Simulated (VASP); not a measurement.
Calculation: PBEsol GGA, VASP's PBE PAW potentials (set 64) (plane waves; VASP). For the alloy's cell: Run with 400 eV cut-off, 5×5×9 Γ-centred mesh, tetrahedra with Blöchl corrections, potentials In_d Sb As.

```tsv
end member	E (eV/atom)	V (Å³/atom)	gap (eV)
InAs (zinc blende)	-4.2451	28.24	0.00
InSb (zinc blende)	-3.8500	34.62	0.00
```

An ordered cell with a fraction 0.75 of the second end member relaxes to

```
In4AsSb3
1.0
   -0.00341     6.41383     6.41715
    6.41383    -0.00341     6.41715
    3.20521     3.20521     0.00000
In Sb As
4 3 1
Direct
  0.99935   0.99935   0.00131
  0.98595   0.50551   0.00854
  0.50551   0.98595   0.00854
  0.50875   0.50875   0.98251
  0.12581   0.12581   0.24837
  0.12616   0.62373   0.25011
  0.62373   0.12616   0.25011
  0.62474   0.62474   0.25051
```

Unless said otherwise, spin-orbit coupling is left out, though it shifts the bands of the heavy elements here.

**Question.** Estimate the mixing energy, the deviation from a linear volume and the gap.

**Answer.** Its energy is -3.9314 eV/atom, so the mixing energy is 17 meV/atom. The volume of 33.00 Å³/atom lies -0.1 % from the linear mean. The cell is without a gap at this level.
